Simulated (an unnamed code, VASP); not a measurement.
# Sn35GeO72 (amorphous SnO2) in two plane-wave programs, part 2 of 2

Wanted: the spread between two codes on one cell, functional and k mesh. Of the first pair: The structure shown is the start of the unnamed-code relaxation below; VASP solves that cell, so the two are compared at the walk's first step.

VASP 6.6.1 and the unnamed code.

So far. Step 3 (VASP: single point, PBE, start cell, pair 1): The run ends at a pressure of 1.50 GPa, with forces up to 2.9 eV/Å.

### Step 4. Comparison

Known differences besides the potentials themselves: the cutoff is 420 eV in the unnamed code and 520 eV in VASP (PREC = Accurate, projectors in real space). Total energies have different zeros and are not compared.

Forces on 10 of the 108 atoms, those with the largest forces and the largest differences (eV/Å; atoms numbered as in POSCAR):

```tsv
atom	unnamed code x, y, z	VASP x, y, z
Sn22	-0.288, 0.108, 0.070	-0.292, 0.116, 0.069
Ge36	-0.159, -0.042, -0.306	-0.167, -0.045, -0.306
O43	0.752, -0.968, -0.360	0.777, -1.002, -0.383
O47	0.041, 0.017, -0.036	0.002, -0.017, -0.081
O62	-0.018, -0.004, -0.002	0.021, 0.009, -0.064
O63	-0.535, 0.368, -2.830	-0.584, 0.357, -2.837
O83	-0.271, 0.605, 0.033	-0.296, 0.631, 0.015
O92	1.608, 0.003, 2.439	1.641, -0.021, 2.440
O99	-0.002, 0.000, -0.009	-0.082, -0.022, -0.040
O105	-1.271, -0.199, 0.785	-1.287, -0.187, 0.805
```

The forces differ by 20 meV/Å r.m.s., which is 7.8 % of the r.m.s. force of 0.264 eV/Å (both taken over all components). Moments aren't recorded for both runs of this pair, so they may hold unlike magnetic states.

### Step 5. The unnamed code: relaxation, PBE

This run makes the geometry at which the two programs are then compared.

The structure compared here is the end of the unnamed-code relaxation.

This is the run of step 2 again, met here at its other cell.

### Step 6. VASP: single point, PBE, relaxed atoms in a fixed cell, pair 2

The same cell, functional, mesh and smearing now go to VASP, with its own data sets.

Contents of INCAR:

```
SYSTEM = Sn35GeO72
PREC = Accurate
ENCUT = 520
EDIFF = 1E-06
NELM = 200
ISMEAR = -1
SIGMA = 0.025
LREAL = Auto
ALGO = Normal
GGA = PE
NBANDS = 544
ISPIN = 2
MAGMOM = -0 -0 0 -0 0 -0 0 -0 -0 0 -0 0 0 0 0 0 0 -0 0 -0 -0 -0 0 -0 -0 -0 -0 0 -0 -0 0 -0 0 0 0 -0 -0 -0 -0 0 0 0 0 0 -0 0 -0 0 0 0 -0 -0 0 0 -0 -0 -0 0 0 -0 -0 0 0 0 0 0 0 -0 0 0 0 -0 -0 0 0 -0 -0 -0 -0 0 -0 0 -0 0 0 -0 -0 0 -0 -0 0 0 -0 0 0 -0 -0 0 0 -0 -0 0 0 -0 -0 -0 -0 0
LORBIT = 11
LWAVE = .FALSE.
LCHARG = .FALSE.
ISIF = 2
LASPH = .TRUE.
GGA_COMPAT = .FALSE.
NCORE = 2
```

Contents of POSCAR:

```
Sn35GeO72
1.0
   11.3429000000      0.0000000000      0.0000000000
    0.0000000000     11.3429000000      0.0000000000
    0.0000000000      0.0000000000     11.3429000000
Sn Ge O
35 1 72
Direct
    0.8446800000      0.4828900000      0.2267400000
    0.9703400000      0.1680700000      0.5200200000
    0.5872100000      0.0451600000      0.7528700000
[... 2 atom lines left out ...]
    0.6354500000      0.7828200000      0.2423900000
    0.1784500000      0.5652700000      0.6563000000
[... 2 atom lines left out ...]
    0.0115000000      0.6467100000      0.4421500000
[... 1 atom line left out ...]
    0.4500800000      0.4227100000      0.7970200000
[... 3 atom lines left out ...]
    0.3401500000      0.3917800000      0.1944500000
[... 5 atom lines left out ...]
    0.6779200000      0.6056700000      0.4636100000
    0.3542200000      0.0704400000      0.5063300000
[... 1 atom line left out ...]
    0.1398800000      0.4013600000      0.3762000000
[... 3 atom lines left out ...]
    0.2096600000      0.8071100000      0.2713900000
    0.4550200000      0.3927800000      0.5123300000
    0.5589400000      0.7168900000      0.7538900000
    0.6457200000      0.1101500000      0.4863300000
[... 1 atom line left out ...]
    0.1680100000      0.8946500000      0.6287200000
[... 1 atom line left out ...]
    0.4235100000      0.7628600000      0.4847800000
[... 2 atom lines left out ...]
    0.4504100000      0.5077400000      0.1156700000
[... 3 atom lines left out ...]
    0.3326800000      0.8883100000      0.5339300000
    0.7868800000      0.4841700000      0.5400500000
[... 2 atom lines left out ...]
    0.0816300000      0.6887100000      0.2822100000
[... 1 atom line left out ...]
    0.8463100000      0.7156000000      0.4680700000
[... 3 atom lines left out ...]
    0.3257400000      0.3987700000      0.3719200000
    0.5701200000      0.4088200000      0.6731300000
    0.1670800000      0.5494600000      0.4768000000
[... 3 atom lines left out ...]
    0.7981600000      0.8403600000      0.2576300000
    0.3105500000      0.7614300000      0.1287500000
    0.2378500000      0.0671200000      0.6534700000
    0.4325500000      0.8072000000      0.9361100000
    0.4441900000      0.6904800000      0.6190000000
[... 4 atom lines left out ...]
    0.6825300000      0.6670900000      0.6303800000
[... 6 atom lines left out ...]
    0.2095400000      0.7296200000      0.6969200000
    0.0578200000      0.8186500000      0.5036600000
    0.7426200000      0.9617000000      0.5074800000
    0.7208400000      0.6075200000      0.2890700000
    0.5293000000      0.9182000000      0.1886200000
[... 2 atom lines left out ...]
    0.5151500000      0.0324600000      0.5836400000
    0.5198200000      0.5338300000      0.4353500000
[... 3 atom lines left out ...]
    0.6150700000      0.8753000000      0.7504700000
[... 1 atom line left out ...]
    0.2792700000      0.9708100000      0.2096300000
[... 2 atom lines left out ...]
    0.3306600000      0.7203900000      0.3688800000
[... 1 atom line left out ...]
    0.3380800000      0.4671700000      0.6493200000
[... 4 atom lines left out ...]
    0.6012900000      0.6987700000      0.0894800000
    0.1976100000      0.0483900000      0.4223100000
[... 1 atom line left out ...]
    0.4700900000      0.5886700000      0.8562900000
    0.4705000000      0.1005900000      0.3739600000
[... 1 atom line left out ...]
    0.5723000000      0.7684800000      0.4124700000
[... 2 atom lines left out ...]
    0.8744600000      0.7985600000      0.7113800000
```

Contents of KPOINTS:

```
Automatic mesh
0
Gamma
1 1 1
0 0 0
```

The projector-augmented-wave data sets are Sn_d, Ge_d and O (PBE family, release 64).

Launch:

```bash
mpirun -np 8 vasp_gam
```

Numbers of over 12 decimals in the logs are rounded to 6 here.

The program printed:

```text
[... set-up lines as in an earlier step ...]
 entering main loop
       N       E                     dE             d eps       ncg     rms          rms(c)
DAV:   1     0.273132977552E+05    0.27313E+05   -0.36055E+05  2192   0.312E+03
DAV:   2     0.627680991583E+04   -0.21036E+05   -0.20260E+05  2176   0.967E+02
DAV:   3     0.222677265472E+03   -0.60541E+04   -0.56843E+04  2280   0.386E+02
DAV:   4    -0.707061556961E+03   -0.92974E+03   -0.90290E+03  2504   0.160E+02
[...]
DAV:  17    -0.646203431170E+03   -0.62991E-05   -0.32788E-05  2520   0.193E-02    0.623E-03
DAV:  18    -0.646203432061E+03   -0.89100E-06   -0.20596E-05  2472   0.111E-02    0.433E-03
DAV:  19    -0.646203431309E+03    0.75181E-06   -0.10843E-06  1368   0.558E-03
   1 F= -.64620343E+03 E0= -.64620244E+03  d E =-.199055E-02  mag=     0.0000
```

Parts of OUTCAR (step 6):

```text
  Total        7.1346736     19.4381057     24.9661050     15.1853201      4.4275521     -6.5535674
  in kB        7.8327160     21.3398917     27.4087397     16.6710219      4.8607351     -7.1947556
  external PRESSURE =      18.8604491 kB  Pullay stress =       0.0000000 kB

  FREE ENERGIE OF THE ION-ELECTRON SYSTEM (eV)
  ---------------------------------------------------
  free  energy   TOTEN  =      -646.2034313089 eV

  energy  without entropy=     -646.2014407554  energy(sigma->0) =     -646.20243603

 magnetization (x)
# of ion       s       p       d       tot
------------------------------------------
    1       -0.000   0.000   0.000  -0.000
    2       -0.000   0.000  -0.000   0.000
    3       -0.000   0.000  -0.000   0.000
    4       -0.000  -0.000   0.000  -0.000
    5        0.000   0.000   0.000   0.000
    6        0.000   0.000  -0.000   0.000
    7       -0.000  -0.000  -0.000  -0.000
    8       -0.000   0.000   0.000   0.000
    9       -0.000   0.000   0.000   0.000
   10        0.000   0.000   0.000   0.000
   11       -0.000   0.000   0.000   0.000
   12       -0.000   0.000   0.000   0.000
   13       -0.000   0.000  -0.000  -0.000
[...]
--------------------------------------------------
tot         -0.000  -0.000   0.000  -0.000

[... 2 parts as in an earlier step ...]

[... 1 further part left out ...]
[key lines of the parts left out:]
E-fermi :   5.0576
```

The run ends at a pressure of 1.89 GPa, with forces up to 0.088 eV/Å.

### Step 7. Differences

Forces on 7 of the 108 atoms, those with the largest forces and the largest differences (eV/Å; atoms numbered as in POSCAR):

```tsv
atom	unnamed code x, y, z	VASP x, y, z
O47	0.002, -0.001, 0.005	-0.040, -0.039, -0.041
O58	-0.004, 0.006, -0.010	-0.031, 0.060, -0.026
O62	-0.001, -0.003, 0.003	0.039, 0.005, -0.079
O63	-0.007, 0.002, -0.004	-0.037, 0.007, -0.057
O83	0.010, 0.016, -0.005	-0.024, 0.053, -0.046
O92	-0.006, -0.002, 0.014	0.042, -0.005, 0.058
O99	-0.002, -0.001, -0.002	-0.076, -0.025, -0.026
```

The forces differ by 21 meV/Å r.m.s., where the r.m.s. force is 0.005 eV/Å in the unnamed code and 0.022 eV/Å in VASP: the atoms lie near their places of rest in the unnamed code, so a percentage would say little (all taken over all components).

### Step 8. Outcome

```yaml
r_m_s_force_difference_single_point_pbe_start_cell_pair_1: 7.8 % of the r.m.s. force
r_m_s_force_difference_single_point_pbe_relaxed_atoms_in_a_fixed_cell_pair_2: 21 meV/Å
```

The r.m.s. force difference is 7.8 % of the r.m.s. force (single point, PBE, start cell, pair 1), beyond the 3 % picked in this series as the mark of a large difference. What causes the difference of the single point, PBE, start cell, pair 1 pair stays open here. What causes the difference of the single point, PBE, relaxed atoms in a fixed cell, pair 2 pair stays open here. Such differences can come from data sets, numerical settings and the points named under the comparisons, not from the functional's error against experiment.

[Lines on the potential files, build, host, timing and source positions are cut from VASP's logs without a mark.]

[Logs are printed without paths, hosts, clocks, repeated set-up lines and the standing remarks that a program may print on its own settings, such as how far it seeks lower states.]

[Hosts, paths, dates, database ids (printed as entryN), source tags and the programs' standing remarks are cut or masked in the printed files.]

[VASP runs that did not converge can be left out without a line of their own.]
